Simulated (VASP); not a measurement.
# Sound and unsound inputs on ZrNi, part 2 of 4

Aim: change the input of a sound run on ZrNi piece by piece and see what each change does. All runs use PBEsol. The start is a cell from a database of measured crystal structures.

VASP 6.6.1; PBEsol, spin-polarised from a ferromagnetic start; plane waves and PAW (Zr_sv, Ni).

Still holding for the runs below: The k-mesh is coarse for a metal.

So far. Step 2 (Reference run): The pressure is -4.78 GPa and the largest force 0.091 eV/Å, so the cell is not at a minimum at these settings.

## 3. Self-consistent run (PBEsol), changed input

A single point gives energy, forces and stress at these settings. Some settings are moved from the usual, to see what they do.

File INCAR:

```
SYSTEM = ZrNi
PREC = Accurate
ENCUT = 400
EDIFF = 1E-06
NELM = 100
ISMEAR = -1
SIGMA = 0.05
LREAL = .FALSE.
ALGO = Normal
GGA = PS
NBANDS = 32
ISPIN = 2
MAGMOM = 0 0 1 1
LASPH = .TRUE.
LMAXMIX = 4
LORBIT = 11
LWAVE = .FALSE.
LCHARG = .FALSE.
KPAR = 4
ISIF = 2
ISYM = -1
```

File POSCAR:

```
ZrNi
1.0
    3.2680000000      0.0000000000      0.0000000000
    0.0000000000      0.0000000000      4.1010000000
    1.6340000000     -4.9685000000      0.0000000000
Zr Ni
2 2
Direct
    0.3609000000      0.2500000000      0.2782000000
    0.6391000000      0.7500000000      0.7218000000
    0.0817000000      0.2500000000      0.8366000000
    0.9183000000      0.7500000000      0.1634000000
```

File KPOINTS:

```
Automatic mesh
0
Gamma
7 6 7
0 0 0
```

PAW data sets: Zr_sv and Ni (PBE family, release 64).

Command:

```console
$ mpirun -np 4 vasp_std
```

What it wrote:

```text
[banner, memory and clock lines left out]
running    4 mpi-ranks, on    1 nodes
 distrk:  each k-point on    1 cores,    4 groups
 distr:  one band on    1 cores,    1 groups

 POSCAR found type information on POSCAR ZrNi
 POSCAR found :  2 types and       4 ions
 [... a notice as in an earlier step ...]

 LDA part: xc-table for (Slater+PW92), standard interpolation
 POSCAR, INCAR and KPOINTS ok, starting setup
 FFT: planning ... GRIDC
 FFT: planning ... GRID_SOFT
 FFT: planning ... GRID
 WAVECAR not read
 entering main loop
       N       E                     dE             d eps       ncg     rms          rms(c)
DAV:   1     0.394584093509E+03    0.39458E+03   -0.17814E+04 37696   0.134E+03
DAV:   2     0.880211314779E-02   -0.39458E+03   -0.37806E+03 39752   0.378E+02
DAV:   3    -0.328662817899E+02   -0.32875E+02   -0.31632E+02 59184   0.112E+02
DAV:   4    -0.356673761488E+02   -0.28011E+01   -0.27861E+01 55496   0.232E+01
DAV:   5    -0.357566004970E+02   -0.89224E-01   -0.89217E-01 55168   0.406E+00    0.272E+01
DAV:   6    -0.430308374531E+02   -0.72742E+01   -0.77986E+01 40240   0.106E+02    0.276E+01
DAV:   7    -0.323670041926E+02    0.10664E+02   -0.26896E+01 52592   0.590E+01    0.641E+00
DAV:   8    -0.326708956128E+02   -0.30389E+00   -0.37237E+00 53664   0.121E+01    0.706E+00
DAV:   9    -0.323220754212E+02    0.34882E+00   -0.17208E+00 52456   0.150E+01    0.179E+00
DAV:  10    -0.323177859408E+02    0.42895E-02   -0.75099E-02 46616   0.247E+00    0.948E-01
DAV:  11    -0.323161606749E+02    0.16253E-02   -0.14413E-02 58856   0.148E+00    0.484E-01
DAV:  12    -0.323163305120E+02   -0.16984E-03   -0.12333E-02 55088   0.211E+00    0.435E-01
DAV:  13    -0.323152958785E+02    0.10346E-02   -0.36769E-03 52464   0.118E+00    0.218E-01
DAV:  14    -0.323150468580E+02    0.24902E-03   -0.58086E-04 44864   0.245E-01    0.831E-02
DAV:  15    -0.323150206770E+02    0.26181E-04   -0.73111E-05 55176   0.687E-02    0.379E-02
DAV:  16    -0.323150105174E+02    0.10160E-04   -0.11607E-05 48824   0.354E-02    0.143E-02
DAV:  17    -0.323150083570E+02    0.21603E-05   -0.32979E-06 28360   0.194E-02    0.324E-03
DAV:  18    -0.323150081628E+02    0.19424E-06   -0.10389E-06 23080   0.599E-03
   1 F= -.32315008E+02 E0= -.32304174E+02  d E =-.216674E-01  mag=     0.0001
```

Wall time 96 s (4 MPI ranks of Intel Xeon 6975P-C (Granite Rapids), shared host); peak memory 2.6 GiB.

OUTCAR, selected parts (step 3):

```text
 Found    294 irreducible k-points:

   k-points           NKPTS =    294   k-points in BZ     NKDIM =    294   number of bands    NBANDS=     32

   NELECT =      44.0000    total number of electrons

 E-fermi :   9.2879

 spin component 1
 k-point     1 :       0.0000    0.0000    0.0000
  band No.  band energies     occupation
    ...
     16       7.1453      1.00000
     17       7.3342      1.00000
     18       7.4508      1.00000
     19       7.5862      1.00000
     20       7.7356      1.00000
     21       9.3141      0.37203
     22       9.6413      0.00085
     23       9.7948      0.00004
     24      10.3096      0.00000
     25      11.5183      0.00000
    ...

 k-point     2 :       0.1429    0.0000    0.0000
  band No.  band energies     occupation
    ...
     17       7.3106      1.00000
     18       7.4963      1.00000
     19       7.5332      1.00000
     20       7.6931      1.00000
     21       8.8116      0.99993
     22       9.5489      0.00538
     23       9.8696      0.00001
     24      10.4312      0.00000
     25      10.5419      0.00000
     26      11.4954      0.00000
    ...

 k-point     3 :       0.2857    0.0000   -0.0000
  band No.  band energies     occupation
    ...
     18       7.5579      1.00000
     19       7.5914      1.00000
     20       7.6931      1.00000
     21       8.3892      1.00000
     22       8.9384      0.99908
     23       9.3821      0.13195
     24      10.2700      0.00000
     25      10.7932      0.00000
     26      11.1687      0.00000
     27      11.6565      0.00000
    ...

 k-point     4 :       0.4286    0.0000    0.0000
  band No.  band energies     occupation
    ...
     19       7.7731      1.00000
     20       7.9207      1.00000
     21       8.0677      1.00000
     22       8.4603      1.00000
     23       9.1323      0.95738
     24      10.0929      0.00000
     25      10.2084      0.00000
     26      11.3273      0.00000
     27      11.5171      0.00000
     28      12.9106      0.00000
    ...

  Total       -1.8438050     -1.9907432     -2.1306597     -0.0001592      0.0000003      0.0000006
  in kB      -44.3637711    -47.8992487    -51.2657797     -0.0038305      0.0000078      0.0000141
  external PRESSURE =     -47.8429332 kB  Pullay stress =       0.0000000 kB

 POSITION                                       TOTAL-FORCE (eV/Angst)
 -----------------------------------------------------------------------------------
      1.63400     -1.38224      1.02525         0.000009      0.091043      0.000000
      3.26800     -3.58626      3.07575        -0.000009     -0.091033     -0.000000
      1.63400     -4.15665      1.02525         0.000188      0.019722     -0.000000
      3.26800     -0.81185      3.07575        -0.000188     -0.019732      0.000000
 -----------------------------------------------------------------------------------
    total drift:                                0.000000      0.000011     -0.000001

  FREE ENERGIE OF THE ION-ELECTRON SYSTEM (eV)
  ---------------------------------------------------
  free  energy   TOTEN  =       -32.3150081628 eV

  energy  without entropy=      -32.2933408063  energy(sigma->0) =      -32.30417448

 magnetization (x)
# of ion       s       p       d       tot
------------------------------------------
    1        0.000   0.000  -0.000  -0.000
    2        0.000   0.000  -0.000  -0.000
    3        0.000  -0.000   0.000   0.000
    4        0.000  -0.000   0.000   0.000
--------------------------------------------------
tot          0.000  -0.000   0.000   0.000

[... 5 parts as in an earlier step ...]

[... 10 further parts left out ...]
```

ISYM = -1 switches symmetry off, which costs time and should not change a single point.

This step gave:

```
SCF cycles           : 18
irreducible k-points : 294
pressure             : -4.784 GPa
```

Force by atom:

| atom | x (eV/Å) | y (eV/Å) | z (eV/Å) | size |
| --- | --- | --- | --- | --- |
| Zr1 | 0.0000 | 0.0910 | 0.0000 | 0.0910 |
| Zr2 | 0.0000 | -0.0910 | 0.0000 | 0.0910 |
| Ni3 | 0.0002 | 0.0197 | 0.0000 | 0.0197 |
| Ni4 | -0.0002 | -0.0197 | 0.0000 | 0.0197 |

Against the reference run the energy at zero smearing moves by -0.00 meV an atom and the pressure by -0.01 GPa.

## 4. Self-consistent run (PBEsol), changed input, try 2

This run is made with a changed input; what comes of it follows.

Edit INCAR of step 3 so:

```diff
@@ -3,4 +3,4 @@
 ENCUT = 400
-EDIFF = 1E-06
-NELM = 100
+EDIFF = 1E-13
+NELM = 76
 ISMEAR = -1
@@ -20,2 +20 @@
 ISIF = 2
-ISYM = -1
```

POSCAR is that of step 3.

KPOINTS is that of step 3.

Command:

```console
$ mpirun -np 4 vasp_std
```

What it wrote:

```text
[... set-up lines as in an earlier step ...]
 entering main loop
       N       E                     dE             d eps       ncg     rms          rms(c)
DAV:   1     0.393166715432E+03    0.39317E+03   -0.17797E+04  8200   0.134E+03
DAV:   2    -0.475382194209E-01   -0.39321E+03   -0.37668E+03  8688   0.377E+02
DAV:   3    -0.327351542270E+02   -0.32688E+02   -0.31515E+02 12776   0.112E+02
DAV:   4    -0.356669547104E+02   -0.29318E+01   -0.29160E+01 12048   0.233E+01
[...]
DAV:  74    -0.323150079837E+02   -0.20555E-09   -0.26419E-13 11296   0.110E-10    0.472E-11
DAV:  75    -0.323150079838E+02   -0.93678E-10    0.15498E-12 11560   0.111E-10    0.609E-11
DAV:  76    -0.323150079834E+02    0.40836E-09    0.14463E-13 11432   0.871E-11
 -----------------------------------------------------------------------------
|                                                                             |
|           W    W    AA    RRRRR   N    N  II  N    N   GGGG   !!!           |
|           W    W   A  A   R    R  NN   N  II  NN   N  G    G  !!!           |
|           W    W  A    A  R    R  N N  N  II  N N  N  G       !!!           |
|           W WW W  AAAAAA  RRRRR   N  N N  II  N  N N  G  GGG   !            |
|           WW  WW  A    A  R   R   N   NN  II  N   NN  G    G                |
|           W    W  A    A  R    R  N    N  II  N    N   GGGG   !!!           |
|                                                                             |
|     The electronic self-consistency was not achieved in the given           |
|     number of steps (NELM). The forces and other quantities evaluated       |
|     might not be reliable so examine the results carefully. If you find     |
|     spurious results, we suggest increasing NELM, if you were close to      |
|     convergence or switching to a different ALGO or adjusting the           |
|     density mixing parameters otherwise.                                    |
|                                                                             |
 -----------------------------------------------------------------------------

   1 F= -.32315008E+02 E0= -.32304174E+02  d E =-.216671E-01  mag=     0.0000
```

It took 1.7 min on 4 MPI ranks; peak memory 1.1 GiB.

Parts of OUTCAR (step 4):

```text
 spin component 1
 k-point     1 :       0.0000    0.0000    0.0000
  band No.  band energies     occupation
    ...
     16       7.1454      1.00000
     17       7.3342      1.00000
     18       7.4508      1.00000
     19       7.5862      1.00000
     20       7.7356      1.00000
     21       9.3141      0.37214
     22       9.6413      0.00085
     23       9.7949      0.00004
     24      10.3096      0.00000
     25      11.5184      0.00000
    ...

 k-point     2 :       0.1429    0.0000    0.0000
  band No.  band energies     occupation
    ...
     17       7.3107      1.00000
     18       7.4963      1.00000
     19       7.5333      1.00000
     20       7.6931      1.00000
     21       8.8116      0.99993
     22       9.5489      0.00538
     23       9.8697      0.00001
     24      10.4313      0.00000
     25      10.5420      0.00000
     26      11.4955      0.00000
    ...

  Total       -1.8412619     -1.9883579     -2.1285248      0.0000000      0.0000000      0.0000000
  in kB      -44.3025821    -47.8418578    -51.2144103      0.0000000      0.0000000      0.0000000
  external PRESSURE =     -47.7862834 kB  Pullay stress =       0.0000000 kB

 POSITION                                       TOTAL-FORCE (eV/Angst)
 -----------------------------------------------------------------------------------
      1.63400     -1.38224      1.02525         0.000000      0.091031      0.000000
      3.26800     -3.58626      3.07575        -0.000000     -0.091031      0.000000
      1.63400     -4.15665      1.02525        -0.000000      0.019727     -0.000000
      3.26800     -0.81185      3.07575         0.000000     -0.019727     -0.000000
 -----------------------------------------------------------------------------------
    total drift:                                0.000000     -0.000000      0.000000

  FREE ENERGIE OF THE ION-ELECTRON SYSTEM (eV)
  ---------------------------------------------------
  free  energy   TOTEN  =       -32.3150079834 eV

  energy  without entropy=      -32.2933408410  energy(sigma->0) =      -32.30417441

 magnetization (x)
# of ion       s       p       d       tot
------------------------------------------
    1        0.000  -0.000  -0.000  -0.000
    2        0.000  -0.000  -0.000  -0.000
    3       -0.000  -0.000  -0.000  -0.000
    4       -0.000  -0.000  -0.000  -0.000
--------------------------------------------------
tot         -0.000  -0.000  -0.000  -0.000

[... 10 parts as in an earlier step ...]

[... 9 further parts left out ...]
[key lines of the parts left out:]
E-fermi :   9.2879
```

The electronic loop ended without reaching EDIFF, so its numbers are not used.

At the end rms(c) stands at 6e-12, with no steady fall over the second half of the cycles shown.

The fault in the input: threshold below the noise (EDIFF = 1e-13). An EDIFF of 1E-06 to 1E-08 can be reached; this one can't.

## 5. A single point (PBEsol), changed input

A single point gives energy, forces and stress at these settings. Some settings are moved from the usual, to see what they do.

Edit INCAR of step 4 so:

```diff
@@ -3,6 +3,6 @@
 ENCUT = 400
-EDIFF = 1E-13
-NELM = 76
-ISMEAR = -1
-SIGMA = 0.05
+EDIFF = 1E-08
+NELM = 100
+ISMEAR = 1
+SIGMA = 0.02
 LREAL = .FALSE.
```

POSCAR is that of step 4.

KPOINTS is that of step 4.

Command:

```console
$ mpirun -np 4 vasp_std
```

What it wrote:

```text
[... set-up lines as in an earlier step ...]
 entering main loop
       N       E                     dE             d eps       ncg     rms          rms(c)
DAV:   1     0.393173552566E+03    0.39317E+03   -0.17797E+04  8200   0.134E+03
DAV:   2    -0.337688428308E-01   -0.39321E+03   -0.37669E+03  8688   0.377E+02
DAV:   3    -0.327212092973E+02   -0.32687E+02   -0.31524E+02 12776   0.112E+02
DAV:   4    -0.356533988365E+02   -0.29322E+01   -0.29168E+01 12048   0.233E+01
DAV:   5    -0.357429130047E+02   -0.89514E-01   -0.89507E-01 11864   0.407E+00    0.272E+01
DAV:   6    -0.429466011006E+02   -0.72037E+01   -0.78233E+01  8928   0.106E+02    0.275E+01
DAV:   7    -0.323587264927E+02    0.10588E+02   -0.26837E+01 11368   0.590E+01    0.643E+00
DAV:   8    -0.326465930418E+02   -0.28787E+00   -0.36536E+00 11648   0.118E+01    0.692E+00
DAV:   9    -0.323124605018E+02    0.33413E+00   -0.16779E+00 11320   0.148E+01    0.178E+00
DAV:  10    -0.323079027293E+02    0.45578E-02   -0.73051E-02 10048   0.244E+00    0.944E-01
DAV:  11    -0.323057368900E+02    0.21658E-02   -0.11498E-02 11912   0.748E-01    0.398E-01
DAV:  12    -0.323055841193E+02    0.15277E-03   -0.97113E-04 11232   0.199E-01    0.249E-01
DAV:  13    -0.323052415754E+02    0.34254E-03   -0.59608E-04 10304   0.285E-01    0.902E-02
DAV:  14    -0.323052143486E+02    0.27227E-04   -0.91643E-05 13264   0.729E-02    0.418E-02
DAV:  15    -0.323052026705E+02    0.11678E-04   -0.14245E-05 12208   0.359E-02    0.161E-02
DAV:  16    -0.323052001656E+02    0.25049E-05   -0.49155E-06 11720   0.219E-02    0.368E-03
DAV:  17    -0.323051999687E+02    0.19689E-06   -0.74388E-07 11232   0.741E-03    0.183E-03
DAV:  18    -0.323051999613E+02    0.74633E-08   -0.80706E-08 10560   0.208E-03
   1 F= -.32305200E+02 E0= -.32305164E+02  d E =-.108062E-03  mag=    -0.0000
```

Run time: 26 s. Hardware: 4 MPI ranks; peak memory 1.1 GiB.

Parts of OUTCAR (step 5):

```text
   NELECT =      44.0000    total number of electrons

 E-fermi :   9.3085

 spin component 1
 k-point     1 :       0.0000    0.0000    0.0000
  band No.  band energies     occupation
    ...
     16       7.1457      1.00000
     17       7.3357      1.00000
     18       7.4492      1.00000
     19       7.5837      1.00000
     20       7.7378      1.00000
     21       9.3148      0.24572
     22       9.6419     -0.00000
     23       9.7951      0.00000
     24      10.3101      0.00000
     25      11.5184      0.00000
    ...

 k-point     2 :       0.1429    0.0000    0.0000
  band No.  band energies     occupation
    ...
     17       7.3110      1.00000
     18       7.4947      1.00000
     19       7.5315      1.00000
     20       7.6949      1.00000
     21       8.8127      1.00000
     22       9.5488     -0.00000
     23       9.8702      0.00000
     24      10.4315      0.00000
     25      10.5422      0.00000
     26      11.4961      0.00000
    ...

  Total       -2.0342569     -1.9379384     -2.0669939      0.0000000     -0.0000000      0.0000000
  in kB      -48.9462327    -46.6287145    -49.7339175      0.0000000     -0.0000000      0.0000000
  external PRESSURE =     -48.4362882 kB  Pullay stress =       0.0000000 kB

 POSITION                                       TOTAL-FORCE (eV/Angst)
 -----------------------------------------------------------------------------------
      1.63400     -1.38224      1.02525         0.000000      0.100443      0.000000
      3.26800     -3.58626      3.07575         0.000000     -0.100443     -0.000000
      1.63400     -4.15665      1.02525         0.000000      0.025083     -0.000000
      3.26800     -0.81185      3.07575         0.000000     -0.025083      0.000000
 -----------------------------------------------------------------------------------
    total drift:                                0.000000     -0.000000      0.000000

  FREE ENERGIE OF THE ION-ELECTRON SYSTEM (eV)
  ---------------------------------------------------
  free  energy   TOTEN  =       -32.3051999613 eV

  energy  without entropy=      -32.3050918991  energy(sigma->0) =      -32.30516394

 magnetization (x)
# of ion       s       p       d       tot
------------------------------------------
    1        0.000  -0.000  -0.000  -0.000
    2        0.000  -0.000  -0.000  -0.000
    3        0.000   0.000   0.000   0.000
    4        0.000   0.000   0.000   0.000
--------------------------------------------------
tot          0.000   0.000  -0.000   0.000

[... 9 parts as in an earlier step ...]

[... 8 further parts left out ...]
```

Numbers from this step:

```yaml
irreducible_k_points: 64
free_energy_toten: -32.31 eV
fermi_energy: 9.309 eV
pressure: -4.844 GPa
```

Force by atom:

| atom | x (eV/Å) | y (eV/Å) | z (eV/Å) | size |
| --- | --- | --- | --- | --- |
| Zr1 | 0.000 | 0.100 | 0.000 | 0.100 |
| Zr2 | 0.000 | -0.100 | 0.000 | 0.100 |
| Ni3 | 0.000 | 0.025 | 0.000 | 0.025 |
| Ni4 | 0.000 | -0.025 | 0.000 | 0.025 |

Against the reference run the energy at zero smearing moves by -0.25 meV an atom and the pressure by -0.06 GPa.

(Part 2 of 4 ends here.)

[Lines on the potential files, build, host, timing and source positions are cut from VASP's logs without a mark.]

[Logs are printed without paths, hosts, clocks, repeated set-up lines and the standing remarks that a program may print on its own settings, such as how far it seeks lower states.]

[Hosts, paths, dates, database ids (printed as entryN), source tags and the programs' standing remarks are cut or masked in the printed files.]

[A measured line is paired with the nearest computed mode of its activity, which favours agreement.]

[In band tables of VASP the shares of atoms and orbitals are scaled to a sum of 1 inside the atoms' spheres.]
